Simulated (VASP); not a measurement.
# LiMgF3 (Pm-3m) in VASP: notebook

The runs below take LiMgF3 through single point, relaxation of cell and atoms, with LDA.

Everything below comes from runs of VASP 6.6.1. Logs are shortened: lines on timing, memory, paths and dates and some standing lists are left out, and cuts for length are marked.

### 1 The cell of the first run

The structure is cubic, space group Pm-3m (No. 221). Conventional cell: a = 3.514 Å, b = 3.514 Å, c = 3.514 Å, α = 90.00°, β = 90.00°, γ = 90.00°. Within 3.3 Å of Mg (site symmetry m-3m) lie 12 F at 2.48 Å and 8 Li at 3.04 Å. Li (site symmetry m-3m) has 6 F at 1.76 Å within 2.3 Å. F (site symmetry 4/mmm) has 2 Li at 1.76 Å within 2.3 Å.

### 2 Single point, LDA

File INCAR:

```
SYSTEM = LiMgF3
  PREC = Accurate
  ENCUT = 520
  EDIFF = 1E-7
  ISMEAR = 0
  SIGMA = 0.01
  LREAL = .False.
  LASPH = .True.
  NELM = 80
  ALGO = Normal
  ISIF = 2
  LWAVE = .False.
  LCHARG = .True.
  GGA = CA
  LELF = .True.
  LVHAR = .True.
  NBANDS = 21
```

File KPOINTS:

```
regular mesh
0
Gamma
  8 8 8
  0 0 0
```

File POSCAR:

```
LiMgF3
1.0
    3.5135362255      0.0000000000      0.0000000000
    0.0000000000      3.5135362255      0.0000000000
    0.0000000000      0.0000000000      3.5135362255
Mg Li F
1 1 3
Direct
    0.0000000000      0.0000000000      0.0000000000
    0.5000000000      0.5000000000      0.5000000000
    0.0000000000      0.5000000000      0.5000000000
    0.5000000000      0.5000000000      0.0000000000
    0.5000000000      0.0000000000      0.5000000000
```

Potentials or basis: VASP PAW LDA potentials, release 64 (Mg, Li_sv, F).

Command:

```bash
$ cat potpaw_LDA.64/Mg/POTCAR potpaw_LDA.64/Li_sv/POTCAR potpaw_LDA.64/F/POTCAR > POTCAR
$ mpirun -np 1 vasp_std > vasp.out
```

OUTCAR:

```text
SYSTEM = LiMgF3
   PREC = Accurate
   ENCUT = 520
   EDIFF = 1E-7
   ISMEAR = 0
   LREAL = .False.
   LASPH = .True.
   NELM = 80
   ISIF = 2
   GGA = CA

 ion  position               nearest neighbor table
   1  0.000  0.000  0.000-   3 2.48   4 2.48   5 2.48   3 2.48   5 2.48   3 2.48   4 2.48   3 2.48
                             4 2.48   5 2.48   5 2.48   4 2.48   2 3.04   2 3.04   2 3.04   2 3.04
   2  0.500  0.500  0.500-   3 1.76   4 1.76   5 1.76   4 1.76   5 1.76   3 1.76   1 3.04   1 3.04
                             1 3.04   1 3.04   1 3.04   1 3.04   1 3.04   1 3.04
   3  0.000  0.500  0.500-   2 1.76   2 1.76   1 2.48   1 2.48   1 2.48   1 2.48
   4  0.500  0.500  0.000-   2 1.76   2 1.76   1 2.48   1 2.48   1 2.48   1 2.48
   5  0.500  0.000  0.500-   2 1.76   2 1.76   1 2.48   1 2.48   1 2.48   1 2.48

  LATTYP: Found a simple cubic cell.
 ALAT       =     3.5135362255

  Lattice vectors:

 A1 = (   3.5135362255,   0.0000000000,   0.0000000000)
 A2 = (   0.0000000000,   3.5135362255,   0.0000000000)
 A3 = (   0.0000000000,   0.0000000000,   3.5135362255)

Analysis of symmetry for initial positions (statically):
=====================================================================
 Subroutine PRICEL returns:
 Original cell was already a primitive cell.

 Routine SETGRP: Setting up the symmetry group for a
 simple cubic supercell.

 Subroutine GETGRP returns: Found 48 space group operations
 (whereof 48 operations were pure point group operations)
 out of a pool of 48 trial point group operations.

The static configuration has the point symmetry O_h .

Analysis of symmetry for dynamics (positions and initial velocities):
=====================================================================
 Subroutine PRICEL returns:
 Original cell was already a primitive cell.

 Routine SETGRP: Setting up the symmetry group for a
 simple cubic supercell.

 Subroutine GETGRP returns: Found 48 space group operations
 (whereof 48 operations were pure point group operations)
 out of a pool of 48 trial point group operations.

The dynamic configuration has the point symmetry O_h .

 Subroutine INISYM returns: Found 48 space group operations
 (whereof 48 operations are pure point group operations),
 and found     1 'primitive' translations

----------------------------------------------------------------------------------------

                                     Primitive cell

  volume of cell :      43.3744

  direct lattice vectors                    reciprocal lattice vectors
     3.513536226  0.000000000  0.000000000     0.284613545  0.000000000  0.000000000
     0.000000000  3.513536226  0.000000000     0.000000000  0.284613545  0.000000000
     0.000000000  0.000000000  3.513536226     0.000000000  0.000000000  0.284613545

  length of vectors
     3.513536226  3.513536226  3.513536226     0.284613545  0.284613545  0.284613545

  position of ions in fractional coordinates (direct lattice)
     0.000000000  0.000000000  0.000000000
     0.500000000  0.500000000  0.500000000
     0.000000000  0.500000000  0.500000000
     0.500000000  0.500000000  0.000000000
     0.500000000  0.000000000  0.500000000

  ion indices of the primitive-cell ions
   primitive index   ion index
                 1           1
                 2           2
                 3           3
                 4           4
                 5           5

----------------------------------------------------------------------------------------

 KPOINTS: regular mesh

Automatic generation of k-mesh.
 Grid dimensions read from file:
 generate k-points for:    8    8    8

 Generating k-lattice:

  Cartesian coordinates                     Fractional coordinates (reciprocal lattice)
     0.035576693  0.000000000  0.000000000     0.125000000  0.000000000  0.000000000
     0.000000000  0.035576693  0.000000000     0.000000000  0.125000000  0.000000000
     0.000000000  0.000000000  0.035576693     0.000000000  0.000000000  0.125000000

  Length of vectors
     0.035576693  0.035576693  0.035576693

  Shift w.r.t. Gamma in fractional coordinates (k-lattice)
     0.000000000  0.000000000  0.000000000

 Subroutine IBZKPT returns following result:
 ===========================================

 Found     35 irreducible k-points:

 Following reciprocal coordinates:
            Coordinates               Weight
  0.000000  0.000000  0.000000      1.000000
  0.125000  0.000000  0.000000      6.000000
  0.250000  0.000000  0.000000      6.000000
  0.375000  0.000000  0.000000      6.000000
  0.500000  0.000000  0.000000      3.000000
  0.125000  0.125000  0.000000     12.000000
[... 16 lines left out ...]
  0.375000  0.375000  0.125000     24.000000
  0.500000  0.375000  0.125000     24.000000
 [... further k-points ...]
   k-points           NKPTS =     35   k-points in BZ     NKDIM =     35   number of bands    NBANDS=     21
   number of dos      NEDOS =    301   number of ions     NIONS =      5
   total plane-waves  NPLWV =  21952
   dimension x,y,z NGX =    28 NGY =   28 NGZ =   28
   dimension x,y,z NGXF=    56 NGYF=   56 NGZF=   56
   ions per type =               1   1   3
   NGX,Y,Z   is equivalent  to a cutoff of  13.25, 13.25, 13.25 a.u.
   NGXF,Y,Z  is equivalent  to a cutoff of  26.50, 26.50, 26.50 a.u.
 SYSTEM =  LiMgF3
   PREC   = accura    normal or accurate (medium, high low for compatibility)
   ISTART =      0    job   : 0-new  1-cont  2-samecut
   ICHARG =      2    charge: 1-file 2-atom 10-const
   ISPIN  =      1    spin polarized calculation?
   LNONCOLLINEAR =      F non collinear calculations
   LSORBIT =      F    spin-orbit coupling
   LASPH  =      T    aspherical Exc in radial PAW
   ENCUT  =  520.0 eV  38.22 Ry    6.18 a.u.   6.53  6.53  6.53*2*pi/ulx,y,z
   NELM   =     80;   NELMIN=  2; NELMDL= -5     # of ELM steps
   EDIFF  = 0.1E-06   stopping-criterion for ELM
   LREAL  =      F    real-space projection
   EDIFFG = 0.1E-05   stopping-criterion for IOM
   NSW    =      0    number of steps for IOM
   IBRION =     -1    ionic relax: 0-MD 1-quasi-New 2-CG
   NFREE  =      0    steps in history (QN), initial steepest desc. (CG)
   ISIF   =      2    stress and relaxation
   ISYM   =      2    0-nonsym 1-usesym 2-fastsym
   POTIM  = 0.5000    time-step for ionic-motion
   TEBEG  =    0.0;   TEEND  =   0.0 temperature during run
   PSTRESS=    0.0 pullay stress
   NELECT =      26.0000    total number of electrons
   NUPDOWN=      -1.0000    fix difference up-down
   EMIN   =  10.00;   EMAX   =-10.00  energy-range for DOS
   EFERMI =   0.00;   METHOD = LEGACY
   ISMEAR =     0;   SIGMA  =   0.01  broadening in eV -4-tet -1-fermi 0-gaus
   EFERMI_NEDOS =   21; number of points for ismear=-14 and -15
   IALGO  =     38    algorithm
   IMIX   =      4    mixing-type and parameters
     AMIX     =   0.40;   BMIX     =  1.00
     AMIX_MAG =   1.60;   BMIX_MAG =  1.00
  volume/ion in A,a.u.               =       8.67        58.54
  Fermi-wavevector in a.u.,A,eV,Ry     =   1.380347  2.608477 25.923956  1.905357
  Thomas-Fermi vector in A             =   2.505232
   LORBIT       =      0    0 simple, 1 ext, 2 COOP (PROOUT), +10 PAW based schemes
   GGA     = CA    functional components
   LHFCALC =     F    Hartree Fock is set to
   AEXX    =    0.0000 exact exchange contribution
   IVDW    =     0    specifies the selected vdW correction
   LEPSILON=     F    determine dielectric tensor
   LRPA    =     F    only Hartree local field effects (RPA)
 non-spin polarized calculation
 Gauss-broadening in eV      SIGMA  =   0.01
  energy-cutoff  :      520.00
  volume of cell :       43.37
 maximum number of plane-waves:      1189
 NGX is ok and might be reduce to    28
   NGX = 13   NGY = 13   NGZ = 13

 number of electron      26.0000042 magnetization

 Free energy of the ion-electron system (eV)
  ---------------------------------------------------
  ext. energy  EPLUGINS =         0.00000000
  ---------------------------------------------------
  free energy    TOTEN  =       -25.41906347 eV

  energy without entropy =      -25.41906347  energy(sigma->0) =      -25.41906347

 E-fermi :   0.6785     XC(G=0): -11.2621

 val. band max:        0.5733452759   @ k =   0.5000   0.5000   0.5000
 cond. band min:       4.4166988671   @ k =   0.0000   0.0000   0.0000
 fundamental gap:      3.8433535913
 Fermi energy:         0.6784759618

 k-point     1 :       0.0000    0.0000    0.0000
  band No.  band energies     occupation
      1     -38.3060      2.00000
      2     -20.2066      2.00000
      3     -18.6562      2.00000
      4     -18.6562      2.00000
      5      -3.4145      2.00000
      6      -3.4145      2.00000
[... 13 lines left out ...]
     20      18.0332      0.00000
     21      18.0332      0.00000

 k-point     2 :       0.1250    0.0000    0.0000
  band No.  band energies     occupation
      1     -38.3043      2.00000
      2     -20.1627      2.00000
      3     -18.7301      2.00000
      4     -18.6507      2.00000
      5      -3.3356      2.00000
      6      -3.3356      2.00000
[... 13 lines left out ...]
     20      18.2101      0.00000
     21      18.2986      0.00000

 k-point     3 :       0.2500    0.0000    0.0000
  band No.  band energies     occupation
      1     -38.3000      2.00000
      2     -20.0329      2.00000
      3     -18.9304      2.00000
      4     -18.6377      2.00000
      5      -3.1171      2.00000
      6      -3.1171      2.00000
[... 13 lines left out ...]
     20      18.7346      0.00000
     21      18.7346      0.00000
[... 457 lines left out ...]
 k-point    23 :       0.3750    0.3750    0.1250
  band No.  band energies     occupation
      1     -38.2839      2.00000
      2     -19.5450      2.00000
      3     -19.2204      2.00000
      4     -18.9846      2.00000
      5      -3.5604      2.00000
      6      -2.6955      2.00000
[... 13 lines left out ...]
     20      18.2108      0.00000
     21      18.9189      0.00000

 k-point    24 :       0.5000    0.3750    0.1250
  band No.  band energies     occupation
      1     -38.2822      2.00000
      2     -19.4164      2.00000
      3     -19.3203      2.00000
      4     -19.0263      2.00000
      5      -3.6424      2.00000
      6      -2.6410      2.00000
[... 13 lines left out ...]
     20      18.2256      0.00000
     21      18.7799      0.00000

 [... further k-points ...]
[... 5 lines left out ...]
  --------------------------------------------------------------------------------------
  -------------------------------------------------------------------------------------
  Total       -0.4140039     -0.4140039     -0.4140039      0.0000000      0.0000000      0.0000000
  in kB      -15.2926139    -15.2926139    -15.2926139      0.0000000      0.0000000      0.0000000
  external PRESSURE =     -15.2926139 kB  Pullay stress =       0.0000000 kB

 VOLUME and BASIS-vectors are now :
 -----------------------------------------------------------------------------
  energy-cutoff  :      520.00
  volume of cell :       43.37
      direct lattice vectors                 reciprocal lattice vectors
     3.513536226  0.000000000  0.000000000     0.284613545  0.000000000  0.000000000
     0.000000000  3.513536226  0.000000000     0.000000000  0.284613545  0.000000000
     0.000000000  0.000000000  3.513536226     0.000000000  0.000000000  0.284613545

 POSITION                                       TOTAL-FORCE (eV/Angst)
 -----------------------------------------------------------------------------------
      0.00000      0.00000      0.00000         0.000000      0.000000      0.000000
      1.75677      1.75677      1.75677         0.000000      0.000000      0.000000
      0.00000      1.75677      1.75677         0.000000      0.000000      0.000000
      1.75677      1.75677      0.00000         0.000000      0.000000      0.000000
      1.75677      0.00000      1.75677         0.000000      0.000000      0.000000
 -----------------------------------------------------------------------------------
    total drift:                                0.000000      0.000000      0.000000

  FREE ENERGIE OF THE ION-ELECTRON SYSTEM (eV)
  ---------------------------------------------------
  free  energy   TOTEN  =       -25.4190634651 eV

  energy  without entropy=      -25.4190634651  energy(sigma->0) =      -25.41906347
```

Run time: 14 s. Hardware: 1 thread of Intel Xeon 6975P-C (Granite Rapids), shared host; peak memory 0.15 GiB.

What came out:

```yaml
Free_energy: -25.4191 eV
Band_gap_on_the_k_mesh: 3.84 eV (least direct gap 4.14 eV)
```

Caveat: the cutoff is under 1.25 times the usual one of these potentials, so pressure, stress and relaxed cells hold a basis-set (Pulay) error.

### 3 Relaxation of cell and atoms, LDA

File INCAR:

```
SYSTEM = LiMgF3
ALGO = Normal
EDIFF = 1E-6
EDIFFG = -0.001
ENCUT = 600
IBRION = 2
ISIF = 3
ISMEAR = 0
LASPH = .TRUE.
LCHARG = .FALSE.
LREAL = .FALSE.
LWAVE = .FALSE.
NELM = 80
NSW = 80
PREC = Accurate
SIGMA = 0.01
```

File KPOINTS:

```
k-points
0
G
  8 8 8
  0 0 0
```

POSCAR: that of step 2 with these lines changed.

```diff
@@ -2,5 +2,5 @@
 1.0
-    3.5135362255      0.0000000000      0.0000000000
-    0.0000000000      3.5135362255      0.0000000000
-    0.0000000000      0.0000000000      3.5135362255
+    3.5133369414      0.0000000000      0.0000000000
+    0.0000000000      3.5133369414      0.0000000000
+    0.0000000000      0.0000000000      3.5133369414
 Mg Li F
```

Potentials or basis: VASP PAW LDA potentials, release 64 (Mg, Li_sv, F).

Command:

```bash
$ cat potpaw_LDA.64/Mg/POTCAR potpaw_LDA.64/Li_sv/POTCAR potpaw_LDA.64/F/POTCAR > POTCAR
$ mpirun -np 1 vasp_std > vasp.out
```

Run time: 27 s. Hardware: 1 thread of Intel Xeon 6975P-C (Granite Rapids), shared host; peak memory 0.16 GiB.

The run converged. Its results:

| Property | Result |
| --- | --- |
| Free energy | -25.4315 eV |
| Relaxed volume | 8.52 Å³/atom |
| Relaxed cell | a = 3.493 Å, b = 3.493 Å, c = 3.493 Å, α = 90.00°, β = 90.00°, γ = 90.00° |
| Space group after relaxing (to 0.1 Å) | Pm-3m (No. 221) |
| Energy gained by relaxing | 0.9 meV/atom |
| Ionic steps | 4 |
| Pressure after relaxing | 0.0 GPa |
| Band gap on the k mesh | 3.94 eV (least direct gap 4.24 eV) |

Step by step:
| step | energy change (eV) | largest force (eV/Å) | pressure (GPa) | volume (Å³) |
| --- | --- | --- | --- | --- |
| 1 | 0.0000 | 0.0000 | -1.82 | 43.37 |
| 2 | -0.0042 | 0.0000 | -0.33 | 42.75 |
| 3 | -0.0043 | 0.0000 | -0.03 | 42.63 |
| 4 | -0.0043 | 0.0000 | 0.01 | 42.61 |

Final structure:
```cif
data_structure
_symmetry_space_group_name_H-M 'P 1'
_symmetry_Int_Tables_number 1
_cell_length_a 3.4929
_cell_length_b 3.4929
_cell_length_c 3.4929
_cell_angle_alpha 90.000
_cell_angle_beta 90.000
_cell_angle_gamma 90.000
_cell_volume 42.61
loop_
_atom_site_label
_atom_site_type_symbol
_atom_site_fract_x
_atom_site_fract_y
_atom_site_fract_z
_atom_site_occupancy
Mg1 Mg 0.00000 0.00000 0.00000 1
Li1 Li 0.50000 0.50000 0.50000 1
F1 F 0.00000 0.50000 0.50000 1
F2 F 0.50000 0.50000 0.00000 1
F3 F 0.50000 0.00000 0.50000 1
```

Levels at points of the mesh, in eV from the valence-band top:
```
           k point  band 9  band 10  band 11  band 12  band 13  band 14  band 15  band 16  band 17
(0.00, 0.00, 0.00)   -1.11    -1.11    -0.30    -0.30    -0.30     3.94    12.50    12.50    15.25
(0.50, 0.00, 0.00)   -1.87    -1.64    -1.51    -0.54    -0.54     7.54     8.66    13.91    13.91
(0.50, 0.50, 0.00)   -2.28    -1.80    -1.80    -0.22    -0.03     8.56    10.71    10.71    13.02
(0.50, 0.50, 0.50)   -0.20    -0.20     0.00     0.00     0.00     6.66    12.76    12.76    12.76
```

Caveat: the cutoff is under 1.25 times the usual one of these potentials, so pressure, stress and relaxed cells hold a basis-set (Pulay) error.
